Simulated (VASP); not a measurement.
Here is the system:

```
SrCl2
1.0
    0.00000     3.41715     3.52283
    3.52283     0.00000     3.52283
    3.52283     3.41715     0.00000
Sr Cl
1 2
Direct
  0.00000   0.00000   0.00000
  0.25000   0.25000   0.25000
  0.75000   0.75000   0.75000
```

These are PBE GGA, VASP's PBE PAW potentials (set 64) (plane waves; VASP) values and carry that method's errors. Numerical set-up: 480 eV cut-off, 6×6×6 Γ-centred mesh, Gaussian smearing of 0.050 eV, potentials Sr_sv Cl.

Problem. Estimate the energy per atom (σ→0), pressure.

Solution. 
```yaml
energy per atom (σ→0): -4.258 eV/atom
pressure: 1.09 GPa
```

The absolute energy has meaning only against runs of the same code, potentials and settings.

The compound is SrCl2 in the fluorite structure. This cell was strained or had an atom moved on purpose.
